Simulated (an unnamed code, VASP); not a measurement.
**Au (Au wire along [111], 19 atoms a period) in two plane-wave programs**

One calculation is typed for both programs; each brings its own data sets. How far apart do they land? Of the first pair: The structure shown is the start of the unnamed-code relaxation below; VASP solves that cell, so the two are compared at the walk's first step.

Program: the unnamed code. Level of theory: plane waves, with VASP 6.6.1 beside it; PBE. Results are calculated unless marked as measured.

### 1. Set-up

The cell holds 19 atoms: 19 Au. Cell: a = 14.154 Å, b = 13.593 Å, c = 7.205 Å, α = 90.0°, β = 90.0°, γ = 90.0°. Vacuum lies along a and b. The structure's axis is c.

### 2. The unnamed code: relaxation, PBE

The unnamed code runs on its default PAW (the set named soft_2) files.

The two programs are compared at the cell with which this relaxation starts, whose forces are those of its first step.

File input.yaml:

```yaml
crystal:
  lattice:
    - [14.154, 0.0, 0.0]
    - [0.0, 13.593, 0.0]
    - [0.0, 0.0, 7.2053313595]
  atoms:
    - { symbol: Au, position: [0.344127604, 0.500009253, 0.0] }
    - { symbol: Au, position: [0.448040427, 0.687419636, 0.0] }
    - { symbol: Au, position: [0.24021478, 0.437539125, 0.333333333] }
    - { symbol: Au, position: [0.344127604, 0.624949508, 0.333333333] }
    - { symbol: Au, position: [0.448040427, 0.437539125, 0.333333333] }
    - { symbol: Au, position: [0.551953251, 0.250128743, 0.333333333] }
    - { symbol: Au, position: [0.551953251, 0.624949508, 0.333333333] }
    - { symbol: Au, position: [0.655866075, 0.437539125, 0.333333333] }
    - { symbol: Au, position: [0.24021478, 0.562479381, 0.666666667] }
    - { symbol: Au, position: [0.344127604, 0.375068998, 0.666666667] }
    - { symbol: Au, position: [0.448040427, 0.562479381, 0.666666667] }
    - { symbol: Au, position: [0.551953251, 0.749889763, 0.666666667] }
    - { symbol: Au, position: [0.551953251, 0.375068998, 0.666666667] }
    - { symbol: Au, position: [0.655866075, 0.562479381, 0.666666667] }
    - { symbol: Au, position: [0.448040427, 0.31259887, 0.0] }
    - { symbol: Au, position: [0.551953251, 0.500009253, 0.0] }
    - { symbol: Au, position: [0.655866075, 0.31259887, 0.0] }
    - { symbol: Au, position: [0.655866075, 0.687419636, 0.0] }
    - { symbol: Au, position: [0.759778898, 0.500009253, 0.0] }
kpoints:
  mp_grid: { grid: [1, 1, 12] }
scf:
  occupations: { method: fermi_dirac, width: 0.05 }
hamiltonian:
  xc: pbe
relax:
  cell: { fix: [a, b, alpha, beta, gamma] }
  max_steps: 60
```

Launch:

```
> dft run input.yaml --threads 8 --pin off --max-ram 16384MiB --backend cpu --events-out ev --progress --plain --runs-dir out
```

Numbers of over 12 decimals in the logs are rounded to 6 here.

What it wrote:

```text
Engine: dft, x86_64-unknown-linux-gnu
Pseudopotentials: kind: paw
Pseudopotential: Au, paw, valence charge 19, recommended cutoff 420 eV (normal), Au.paw
Functional definition: PBE
  parameter kappa = 0.804
  parameter beta = 0.066725
  exchange = pbe_x(kappa = kappa, mu = beta*pi^2/3)
  correlation = pbe_c(beta = beta)
Crystal: 19 atoms, lattice volume = 1386.272 Å³
Basis set: ecut = 420 eV, 27051 PW (Γ), exchange–correlation on 192×192×100 points (8 copies of the dense FFT grid, shifted against one another)
Bands: 217, of which v1, the nominal top of the filled ones, is band 181 counted from 1 (180 counted from 0)
Symmetry: 2 space group operations
Space group: P2 (ITA 3), of the structure as read, at distance tolerance 1.1e-4 Å
k-points: 7 of 12
Non-local potential: Au, projectors of the file, l = 0: 3, l = 1: 2, l = 2: 2, l = 3: 1
PAW form: soft (Blöchl's): semilocal exchange-correlation on the pseudo side does not see the compensation charge
PAW one-centre angular grid: Au, 590 points (default); XC on 64 Gauss nodes
Initial density: superposition of atomic densities (neutral atoms: chi_scale 0, normalization atom), corrected by the library's trained network
Initial wavefunctions: pseudopotential atomic-orbital guess
Functional: x = pbe(κ = 0.804, μ = 0.219515), c = pbe(β = 0.066725)
SCF iter   1: F=—  HF=-249824.861263 eV  |F-HF|=—  |Δ(HF+E_count)|=         —  Δρ=2.25e-3  dr2=1.80e-1  ethr=1.77e-3  ⟨swp⟩=7.1  Hψ=5897  notcnv=0  defer=134
preconditioner: auto → LDOS  [metal: Δε(μ)=0.070 eV  Ē_g=7.158 eV  σ=0.050 eV  W_gap=0.33  n_scr=240 (ndim 8)  ℏωp=14.4 eV  f_vac=0.646  D(μ)=8.99/eV (n_scr^D=38)  β→1.0]
SCF iter   2: F=—  HF=-249824.895918 eV  |F-HF|=—  |Δ(HF+E_count)|=   3.47e-2  Δρ=1.92e-3  dr2=1.10e-1  ethr=4.99e-5  ⟨swp⟩=3.3  Hψ=3837  notcnv=0  defer=170
SCF iter   3: F=—  HF=-249824.874155 eV  |F-HF|=—  |Δ(HF+E_count)|=   2.18e-2  Δρ=5.01e-4  dr2=9.62e-3  ethr=3.05e-5  ⟨swp⟩=2.0  Hψ=2166  notcnv=0  defer=170
SCF iter   4: F=—  HF=-249824.872554 eV  |F-HF|=—  |Δ(HF+E_count)|=   1.60e-3  Δρ=1.12e-4  dr2=4.15e-4  ethr=2.67e-6  ⟨swp⟩=2.0  Hψ=2083  notcnv=0  defer=170
SCF iter   5: F=—  HF=-249824.872585 eV  |F-HF|=—  |Δ(HF+E_count)|=   3.17e-5  Δρ=4.84e-5  dr2=6.16e-5  ethr=1.15e-7  ⟨swp⟩=2.4  Hψ=2095  notcnv=0  defer=170
SCF iter   6: F=—  HF=-249824.872043 eV  |F-HF|=—  |Δ(HF+E_count)|=   5.43e-4  Δρ=1.50e-5  dr2=4.74e-6  ethr=1.71e-8  ⟨swp⟩=2.0  Hψ=2156  notcnv=0  defer=170
SCF iter   7: F=—  HF=-249824.872045 eV  |F-HF|=—  |Δ(HF+E_count)|=   2.19e-6  Δρ=5.85e-6  dr2=7.92e-7  ethr=1.31e-9  ⟨swp⟩=2.0  Hψ=2091  notcnv=0  defer=170
SCF iter   8: F=-249824.872045 eV  HF=-249824.872045 eV  |F-HF|=3.06e-8  |Δ(HF+E_count)|=   7.76e-8  Δρ=1.70e-6  dr2=4.85e-8  ethr=2.77e-11  ⟨swp⟩=3.0  Hψ=6163  notcnv=0
SCF 1 converged in 8 iterations: F = -249824.872045 eV  dr2 = 4.85e-8
  greatest PAW one-centre occupation: 1.000 electrons in one spin orbital (limit 2), on the Au atom at site 0 (counted from 0), in its partial waves of l = 0
relax step   1: F+E_penalty+E_count = -249824.87204480 eV  Δ(F+E_penalty+E_count) = +0.000e0 eV  max|allowed force component| = 1.109e0 eV/Å  Δτ_max = 0.0000 Å  P = -1.978 GPa  Ω = 1386.272 Å³  fix = [a, b, alpha, beta, gamma]  reactions: a -1.583, b -1.367 GPa; alpha -0.096 GPa/rad  (8 SCF iters, dr2 threshold 1.00e-7 eV, accepted)
[...]
relax step   5: F+E_penalty+E_count = -249826.39330056 eV  Δ(F+E_penalty+E_count) = -4.770e-3 eV  max|allowed force component| = 1.313e-2 eV/Å  Δτ_max = 0.0260 Å  P = -0.019 GPa  Ω = 1294.764 Å³  energy of the carried Pulay correction = +7.498e-3 eV  fix = [a, b, alpha, beta, gamma]  reactions: a -0.030, b -0.022 GPa; alpha +0.002 GPa/rad  (5 SCF iters, dr2 threshold 8.33e-7 eV, accepted)
[...]
relax step   6: F+E_penalty+E_count = -249826.39342166 eV  Δ(F+E_penalty+E_count) = -1.211e-4 eV  max|allowed force component| = 4.483e-3 eV/Å  Δτ_max = 0.0041 Å  P = -0.016 GPa  Ω = 1294.504 Å³  energy of the carried Pulay correction = +7.520e-3 eV  fix = [a, b, alpha, beta, gamma]  reactions: a -0.024, b -0.023 GPa; alpha +0.000 GPa/rad  (6 SCF iters, dr2 threshold 1.08e-8 eV, accepted)
[...]
relax step   7: F+E_penalty+E_count = -249826.38503638 eV  Δ(F+E_penalty+E_count) = +8.385e-3 eV  max|allowed force component| = 4.658e-3 eV/Å  Δτ_max = 0.0000 Å  P = -0.015 GPa  Ω = 1294.504 Å³  fix = [a, b, alpha, beta, gamma]  reactions: a -0.022, b -0.022 GPa; alpha +0.000 GPa/rad  stress off target by 2.12e-4 GPa on what of the cell is left free  SCF on the basis re-selected at this cell (its energy is not comparable with the rows above)  (7 SCF iters)
basis re-selected at this cell: Δ(F+E_penalty+E_count) = +8.385e-3 eV, ΔP = +0.001 GPa vs the last step (what re-selecting the basis moved, of the pressure what is left beyond the Pulay correction that the steps carried, after the strain that the cell walked since its last selection, with what the two solves' SCF thresholds leave and, on support functions, any second-order correction that the steps lacked; it is no measure of the basis error at this ecutwfc). The dense FFT grid was sized anew with the basis: this SCF ran on 96×96×45 points, the steps before it on 96×96×50, so part of this shift can come from that change (see relax.cell in the input reference). [rest of the remark cut]
SCF converged after 7 iterations
Free energy (F): -249826.385036 eV
Harris-Foulkes:  -249826.385036 eV  (|F-HF|=8.73e-11)
Internal energy: -249826.326269 eV  (E = F + TS)
E sigma→0 (E₀):  -249826.355652 eV
Entropy (-TS):   -0.058768 eV (-3.093 meV/atom)
Fermi energy:    1.358053 eV
--- Per-component energies (eV) ---
  E_band       = -10615.671512
  E_kinetic    = 11490.718308
  E_local      = -221600.172637  (includes V_loc(G=0)·N_el)
  E_nonlocal   = 1418.192280
  E_hartree    = 105082.642583
  E_xc         = -4312.848224
  E_vxc        = -5200.845625  (∫ρ·V_xc dr)
  E_paw        = -184437.453344  (= ΣΔE_a)
  E_vpaw       = -6888.875869  (= ΣTr[D̂ρ^β])
  E_aug_tail   = 0.027126  (compensation charges beyond the density's cutoff)
  E_ewald      = 42532.567640
  E_smearing   = -0.058768  (= −TS)
  E_closure    = -0.000000  (closes the sum)
  Σ components = -249826.385036   (vs F -249826.385036, Δ=0.00e0)
--- Forces (eV/Å), atoms counted from 1 ---
  atom   1  Au    -0.00085814     0.00000000     0.00000000
  atom   2  Au    -0.00201703     0.00081348    -0.00197779
  atom   3  Au     0.00260447    -0.00290423    -0.00465835
  atom   4  Au    -0.00248254     0.00017670     0.00000889
  atom   5  Au    -0.00056821     0.00033939     0.00041599
  atom   6  Au     0.00027794     0.00035495    -0.00076876
  atom   7  Au     0.00153028    -0.00251720     0.00041876
  atom   8  Au     0.00085638     0.00149809    -0.00063399
  atom   9  Au     0.00260447     0.00290423     0.00465835
  atom  10  Au    -0.00248254    -0.00017670    -0.00000889
  atom  11  Au    -0.00056821    -0.00033939    -0.00041599
  atom  12  Au     0.00027794    -0.00035495     0.00076876
  atom  13  Au     0.00153028     0.00251720    -0.00041876
  atom  14  Au     0.00085638    -0.00149809     0.00063399
  atom  15  Au    -0.00201703    -0.00081348     0.00197779
  atom  16  Au     0.00146143     0.00000000    -0.00000000
  atom  17  Au     0.00051108    -0.00133440     0.00081754
  atom  18  Au     0.00051108     0.00133440    -0.00081754
  atom  19  Au    -0.00202870     0.00000000     0.00000000
  max |Σ_I F_I| component: 6.91e-7 eV/Å
--- Stress (GPa, compression-positive) ---
       -0.022102       0.000000       0.000000
        0.000000      -0.021906      -0.000230
        0.000000      -0.000230      -0.000212
  P = ⅓ Tr σ = -0.0147 GPa (-0.147 kbar)
--- Relaxed structure (6 steps of the walk, 6 accepted, 1 SCFs on fresh bases) ---
  F+E_penalty+E_count = -249826.38503638 eV   max|allowed force component| = 4.658e-3 eV/Å   (the final SCF, on the basis selected at the relaxed cell)
  cell:  # Å, volume = 1294.5038 Å³
    - [14.154, 0, 0]
    - [0, 13.593, 0]
    - [0, 0, 6.728354]
  atoms:
    - { symbol: Au, position: [0.337271, 0.500009253, -1.6046367125877879e-18] }
    - { symbol: Au, position: [0.449393, 0.691473, 0.010670] }
    - { symbol: Au, position: [0.245791, 0.440019, 0.337288] }
    - { symbol: Au, position: [0.345778, 0.626273, 0.324053] }
    - { symbol: Au, position: [0.443820, 0.427582, 0.333869] }
    - { symbol: Au, position: [0.555031, 0.253943, 0.321005] }
    - { symbol: Au, position: [0.554748, 0.635163, 0.339509] }
    - { symbol: Au, position: [0.658708, 0.437687, 0.343436] }
    - { symbol: Au, position: [0.245791, 0.560000, 0.662712] }
    - { symbol: Au, position: [0.345778, 0.373745, 0.675947] }
    - { symbol: Au, position: [0.443820, 0.572436, 0.666131] }
    - { symbol: Au, position: [0.555031, 0.746076, 0.678995] }
    - { symbol: Au, position: [0.554748, 0.364855, 0.660491] }
    - { symbol: Au, position: [0.658708, 0.562331, 0.656564] }
    - { symbol: Au, position: [0.449393, 0.308546, -0.010670] }
    - { symbol: Au, position: [0.546836, 0.500009253, -1.2253074227343e-18] }
    - { symbol: Au, position: [0.655213, 0.317531, -0.00225188] }
    - { symbol: Au, position: [0.655213, 0.682487, 0.00225188] }
    - { symbol: Au, position: [0.746911, 0.500009253, -2.9155451569617428e-18] }
```

The job ended after 3.5 min (8 threads of Intel Xeon at 2.70GHz, shared host; peak memory 7.5 GiB).

(Continued in part 2 of 2.)

[Lines on the potential files, build, host, timing and source positions are cut from VASP's logs without a mark.]

[Logs are printed without paths, hosts, clocks, repeated set-up lines and the standing remarks that a program may print on its own settings, such as how far it seeks lower states.]

[Hosts, paths, dates, database ids (printed as entryN), source tags and the programs' standing remarks are cut or masked in the printed files.]

[VASP runs that did not converge can be left out without a line of their own.]
